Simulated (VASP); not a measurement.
# LaN (I-4m2) in VASP: single point with r2SCAN

Aim: the single point of LaN with r2SCAN.

Program: VASP 6.6.1. These are calculated values, not measurements. Logs are shortened: lines on timing, memory, paths and dates and some standing lists are left out, and cuts for length are marked.

### 1 The cell of the first run

Symmetry: I-4m2, No. 119, tetragonal system. The conventional cell has a = 3.963 Å, b = 3.963 Å, c = 5.587 Å, α = 90.00°, β = 90.00°, γ = 90.00°. La (site symmetry -4m2) has 4 N at 2.42 Å within 3.2 Å. N (site symmetry -4m2) has 4 La at 2.42 Å within 3.2 Å.

### 2 Single point, r2SCAN (uniaxial z strain -0.3%)

Input file POSCAR:

```
LaN
1.0
    0.0000000000      2.8023844583      2.7936970665
    2.8023844583      0.0000000000      2.7936970665
    2.8023844583      2.8023844583      0.0000000000
La N
1 1
Direct
    0.0000000000      0.0000000000      0.0000000000
    0.2500000000      0.2500000000      0.2500000000
```

Input file INCAR.step1:

```
PREC = Accurate ; ENCUT = 660
ISMEAR = 0 ; SIGMA = 0.01
LREAL = False ; LASPH = True
NELM = 200 ; NBANDS = 15
GGA = PE ; ALGO = Normal
EDIFF = 1E-5 ; LWAVE = True
LCHARG = False ; GGA_COMPAT = False
LMAXMIX = 6
```

Input file INCAR.step2:

```
PREC = Accurate ; ENCUT = 660
EDIFF = 1E-6 ; ISMEAR = 0
SIGMA = 0.01 ; LREAL = False
LASPH = True ; NELM = 200
ALGO = Normal ; ISIF = 2
LWAVE = False ; LCHARG = True
METAGGA = R2SCAN ; LMIXTAU = True
LELF = True ; LVHAR = True
NBANDS = 15 ; ISTART = 1
GGA_COMPAT = False ; LMAXMIX = 6
```

Input file KPOINTS:

```
regular mesh
0
Gamma
  8 8 8
```

Potentials or basis: VASP PAW PBE potentials, release 64 (La, N).

Launch:

```sh
cat potpaw_PBE.64/La/POTCAR potpaw_PBE.64/N/POTCAR > POTCAR
cp INCAR.step1 INCAR
mpirun -np 1 vasp_std > vasp.out
cp INCAR.step2 INCAR
mpirun -np 1 vasp_std > vasp.out
```

OUTCAR:

```text
PREC = Accurate
   ENCUT = 660
   EDIFF = 1E-6
   ISMEAR = 0
   LREAL = False
   LASPH = True
   NELM = 200
   ISIF = 2
   METAGGA = R2SCAN
   ISTART = 1

 ion  position               nearest neighbor table
   1  0.000  0.000  0.000-   2 2.42   2 2.42   2 2.42   2 2.42
   2  0.250  0.250  0.250-   1 2.42   1 2.42   1 2.42   1 2.42

  LATTYP: Found a body centered tetragonal cell.
 ALAT       =     3.9631701079
 C/A-ratio  =     1.4098295003

  Lattice vectors:

 A1 = (   0.0000000000,  -2.8023844583,  -2.7936970665)
 A2 = (   0.0000000000,   2.8023844583,  -2.7936970665)
 A3 = (   2.8023844583,   0.0000000000,   2.7936970665)

Analysis of symmetry for initial positions (statically):
=====================================================================
 Subroutine PRICEL returns:
 Original cell was already a primitive cell.

 Routine SETGRP: Setting up the symmetry group for a
 body centered tetragonal supercell.

 Subroutine GETGRP returns: Found  8 space group operations
 (whereof  8 operations were pure point group operations)
 out of a pool of 16 trial point group operations.

The static configuration has the point symmetry D_2d.

Analysis of symmetry for dynamics (positions and initial velocities):
=====================================================================
 Subroutine PRICEL returns:
 Original cell was already a primitive cell.

 Routine SETGRP: Setting up the symmetry group for a
 body centered tetragonal supercell.

 Subroutine GETGRP returns: Found  8 space group operations
 (whereof  8 operations were pure point group operations)
 out of a pool of 16 trial point group operations.

The dynamic configuration has the point symmetry D_2d.

 Subroutine INISYM returns: Found  8 space group operations
 (whereof  8 operations are pure point group operations),
 and found     1 'primitive' translations

----------------------------------------------------------------------------------------

                                     Primitive cell

  volume of cell :      43.8798

  direct lattice vectors                    reciprocal lattice vectors
     0.000000000  2.802384458  2.793697067    -0.178419488  0.178419488  0.178974308
     2.802384458  0.000000000  2.793697067     0.178419488 -0.178419488  0.178974308
     2.802384458  2.802384458  0.000000000     0.178419488  0.178419488 -0.178974308

  length of vectors
     3.957031962  3.957031962  3.963170108     0.309352276  0.309352276  0.309352276

  position of ions in fractional coordinates (direct lattice)
     0.000000000  0.000000000  0.000000000
     0.250000000  0.250000000  0.250000000

  ion indices of the primitive-cell ions
   primitive index   ion index
                 1           1
                 2           2

----------------------------------------------------------------------------------------

 KPOINTS: regular mesh

Automatic generation of k-mesh.
 Grid dimensions read from file:
 generate k-points for:    8    8    8

 Generating k-lattice:

  Cartesian coordinates                     Fractional coordinates (reciprocal lattice)
    -0.022302436  0.022302436  0.022371789     0.125000000 -0.000000000  0.000000000
     0.022302436 -0.022302436  0.022371789    -0.000000000  0.125000000  0.000000000
     0.022302436  0.022302436 -0.022371789     0.000000000  0.000000000  0.125000000

  Length of vectors
     0.038669034  0.038669034  0.038669034

  Shift w.r.t. Gamma in fractional coordinates (k-lattice)
     0.000000000  0.000000000  0.000000000

 Subroutine IBZKPT returns following result:
 ===========================================

 Found     59 irreducible k-points:

 Following reciprocal coordinates:
            Coordinates               Weight
  0.000000  0.000000  0.000000      1.000000
  0.125000  0.000000  0.000000      8.000000
  0.250000  0.000000  0.000000      8.000000
  0.375000  0.000000  0.000000      8.000000
  0.500000  0.000000  0.000000      4.000000
  0.125000  0.125000  0.000000      2.000000
[... 16 lines left out ...]
  0.250000  0.000000  0.125000     16.000000
  0.375000  0.000000  0.125000     16.000000
 [... further k-points ...]
   k-points           NKPTS =     59   k-points in BZ     NKDIM =     59   number of bands    NBANDS=     15
   number of dos      NEDOS =    301   number of ions     NIONS =      2
   total plane-waves  NPLWV =  46656
   dimension x,y,z NGX =    36 NGY =   36 NGZ =   36
   dimension x,y,z NGXF=    72 NGYF=   72 NGZF=   72
   ions per type =               1   1
   NGX,Y,Z   is equivalent  to a cutoff of  15.12, 15.12, 15.10 a.u.
   NGXF,Y,Z  is equivalent  to a cutoff of  30.25, 30.25, 30.20 a.u.
 SYSTEM =  unknown system
   PREC   = accura    normal or accurate (medium, high low for compatibility)
   ISTART =      1    job   : 0-new  1-cont  2-samecut
   ICHARG =      0    charge: 1-file 2-atom 10-const
   ISPIN  =      1    spin polarized calculation?
   LNONCOLLINEAR =      F non collinear calculations
   LSORBIT =      F    spin-orbit coupling
   LASPH  =      T    aspherical Exc in radial PAW
   ENCUT  =  660.0 eV  48.51 Ry    6.96 a.u.   8.29  8.29  8.30*2*pi/ulx,y,z
   NELM   =    200;   NELMIN=  2; NELMDL=  0     # of ELM steps
   EDIFF  = 0.1E-05   stopping-criterion for ELM
   LREAL  =      F    real-space projection
   EDIFFG = 0.1E-04   stopping-criterion for IOM
   NSW    =      0    number of steps for IOM
   IBRION =     -1    ionic relax: 0-MD 1-quasi-New 2-CG
   NFREE  =      0    steps in history (QN), initial steepest desc. (CG)
   ISIF   =      2    stress and relaxation
   ISYM   =      2    0-nonsym 1-usesym 2-fastsym
   POTIM  = 0.5000    time-step for ionic-motion
   TEBEG  =    0.0;   TEEND  =   0.0 temperature during run
   PSTRESS=    0.0 pullay stress
   NELECT =      16.0000    total number of electrons
   NUPDOWN=      -1.0000    fix difference up-down
   EMIN   =  10.00;   EMAX   =-10.00  energy-range for DOS
   EFERMI =   0.00;   METHOD = LEGACY
   ISMEAR =     0;   SIGMA  =   0.01  broadening in eV -4-tet -1-fermi 0-gaus
   EFERMI_NEDOS =   21; number of points for ismear=-14 and -15
   IALGO  =     38    algorithm
   IMIX   =      4    mixing-type and parameters
     AMIX     =   0.40;   BMIX     =  1.00
     AMIX_MAG =   1.60;   BMIX_MAG =  1.00
  volume/ion in A,a.u.               =      21.94       148.06
  Fermi-wavevector in a.u.,A,eV,Ry     =   1.169571  2.210169 18.611358  1.367896
  Thomas-Fermi vector in A             =   2.306042
   LORBIT       =      0    0 simple, 1 ext, 2 COOP (PROOUT), +10 PAW based schemes
   METAGGA = R2SCAN    functional components
   LHFCALC =     F    Hartree Fock is set to
   AEXX    =    0.0000 exact exchange contribution
   IVDW    =     0    specifies the selected vdW correction
   LEPSILON=     F    determine dielectric tensor
   LRPA    =     F    only Hartree local field effects (RPA)
 non-spin polarized calculation
 Gauss-broadening in eV      SIGMA  =   0.01
  energy-cutoff  :      660.00
  volume of cell :       43.88
 maximum number of plane-waves:      1719
 NGX is ok and might be reduce to    36
   NGX = 17   NGY = 17   NGZ = 17

 number of electron      16.0000000 magnetization

 Free energy of the ion-electron system (eV)
  ---------------------------------------------------
  ext. energy  EPLUGINS =         0.00000000
  ---------------------------------------------------
  free energy    TOTEN  =       -41.85635840 eV

  energy without entropy =      -41.85635840  energy(sigma->0) =      -41.85635840

 E-fermi :   6.0737     XC(G=0): -10.1550

 val. band max:        5.9921173460   @ k =   0.5000   0.0000   0.5000
 cond. band min:       7.5203866415   @ k =   0.0000   0.0000   0.0000
 fundamental gap:      1.5282692955
 Fermi energy:         6.0736809883

 k-point     1 :       0.0000    0.0000    0.0000
  band No.  band energies     occupation
      1     -25.8793      2.00000
      2      -8.7814      2.00000
      3      -8.7814      2.00000
      4      -8.7808      2.00000
      5      -6.3860      2.00000
      6       3.9564      2.00000
      7       3.9564      2.00000
      8       3.9609      2.00000
      9       7.5204      0.00000
     10      10.3355      0.00000
     11      10.3355      0.00000
     12      10.3451      0.00000
     13      11.0071      0.00000
     14      11.0071      0.00000
     15      11.0085      0.00000

 k-point     2 :       0.1250    0.0000    0.0000
  band No.  band energies     occupation
      1     -25.8572      2.00000
      2      -9.1972      2.00000
      3      -8.8090      2.00000
      4      -8.8079      2.00000
      5      -6.0439      2.00000
      6       3.9575      2.00000
      7       4.0628      2.00000
      8       4.0662      2.00000
      9       8.0013      0.00000
     10      10.2446      0.00000
     11      10.2540      0.00000
     12      10.2914      0.00000
     13      10.9147      0.00000
     14      10.9197      0.00000
     15      11.0100      0.00000

 k-point     3 :       0.2500    0.0000    0.0000
  band No.  band energies     occupation
      1     -25.8032      2.00000
      2      -9.9274      2.00000
      3      -8.8742      2.00000
      4      -8.8716      2.00000
      5      -5.5243      2.00000
      6       4.2477      2.00000
      7       4.2989      2.00000
      8       4.3043      2.00000
      9       8.7615      0.00000
     10      10.1234      0.00000
     11      10.1342      0.00000
     12      10.2693      0.00000
     13      10.8487      0.00000
     14      10.8524      0.00000
     15      11.0157      0.00000
[... 343 lines left out ...]
 k-point    23 :       0.2500    0.0000    0.1250
  band No.  band energies     occupation
      1     -25.8066      2.00000
      2      -9.8101      2.00000
      3      -8.9280      2.00000
      4      -8.9248      2.00000
      5      -5.4992      2.00000
      6       3.7959      2.00000
      7       4.4834      2.00000
      8       4.4970      2.00000
      9       8.7937      0.00000
     10       9.4915      0.00000
     11      10.4094      0.00000
     12      10.4605      0.00000
     13      10.7516      0.00000
     14      10.9491      0.00000
     15      11.0302      0.00000

 k-point    24 :       0.3750    0.0000    0.1250
  band No.  band energies     occupation
      1     -25.7518      2.00000
      2     -10.3623      2.00000
      3      -9.0333      2.00000
      4      -8.9895      2.00000
      5      -5.1370      2.00000
      6       4.1516      2.00000
      7       4.7152      2.00000
      8       4.8937      2.00000
      9       8.9918      0.00000
     10       9.7252      0.00000
     11      10.3542      0.00000
     12      10.4519      0.00000
     13      10.7825      0.00000
     14      10.8962      0.00000
     15      11.0343      0.00000

 [... further k-points ...]

------------------------ aborting loop because EDIFF is reached ----------------------------------------

  FORCE on cell =-STRESS in cart. coord.  units (eV):
  Direction    XX          YY          ZZ          XY          YZ          ZX
  --------------------------------------------------------------------------------------
  -------------------------------------------------------------------------------------
  Total        0.0178755      0.0178755      0.0310830      0.0000000      0.0000000      0.0000000
  in kB        0.6526866      0.6526866      1.1349295      0.0000000      0.0000000      0.0000000
  external PRESSURE =       0.8134343 kB  Pullay stress =       0.0000000 kB

 VOLUME and BASIS-vectors are now :
 -----------------------------------------------------------------------------
  energy-cutoff  :      660.00
  volume of cell :       43.88
      direct lattice vectors                 reciprocal lattice vectors
     0.000000000  2.802384458  2.793697067    -0.178419488  0.178419488  0.178974308
     2.802384458  0.000000000  2.793697067     0.178419488 -0.178419488  0.178974308
     2.802384458  2.802384458  0.000000000     0.178419488  0.178419488 -0.178974308

 POSITION                                       TOTAL-FORCE (eV/Angst)
 -----------------------------------------------------------------------------------
      0.00000      0.00000      0.00000        -0.000000     -0.000000     -0.000000
      1.40119      1.40119      1.39685         0.000000      0.000000      0.000000
 -----------------------------------------------------------------------------------
    total drift:                                0.000000      0.000000      0.000000

  FREE ENERGIE OF THE ION-ELECTRON SYSTEM (eV)
  ---------------------------------------------------
  free  energy   TOTEN  =       -41.8563584010 eV

  energy  without entropy=      -41.8563584010  energy(sigma->0) =      -41.85635840
```

Wall time 7 min (1 thread of Intel Xeon 8481C, shared host); peak memory 0.28 GiB.

Results:

```yaml
Free_energy: -41.8564 eV
Pressure: 0.1 GPa
Band_gap_on_the_k_mesh: 1.53 eV (least direct gap 2.51 eV)
```

Levels at points of the mesh, in eV from the valence-band top:
| k point | band 5 | band 6 | band 7 | band 8 | band 9 | band 10 | band 11 | band 12 |
| --- | --- | --- | --- | --- | --- | --- | --- | --- |
| (0.00, 0.00, 0.00) | -12.38 | -2.04 | -2.04 | -2.03 | 1.53 | 4.34 | 4.34 | 4.35 |
| (0.50, 0.00, 0.00) | -11.12 | -1.43 | -1.42 | -0.59 | 2.91 | 4.21 | 4.25 | 4.25 |
| (0.50, 0.50, 0.00) | -10.71 | -2.56 | 0.00 | 0.00 | 2.52 | 3.78 | 4.51 | 4.72 |
| (0.50, 0.00, 0.50) | -10.69 | -2.56 | -0.01 | 0.00 | 2.51 | 3.76 | 4.52 | 4.71 |

Caveat: the cell differs from its parent crystal (uniaxial z strain -0.3%); the structure was generated, so it needn't be the stable form of LaN; the PAW data sets were made with another functional, which shifts forces and pressure a little; spin-orbit coupling is left out, which moves the levels of the heavy elements. A k mesh can miss the band edges.
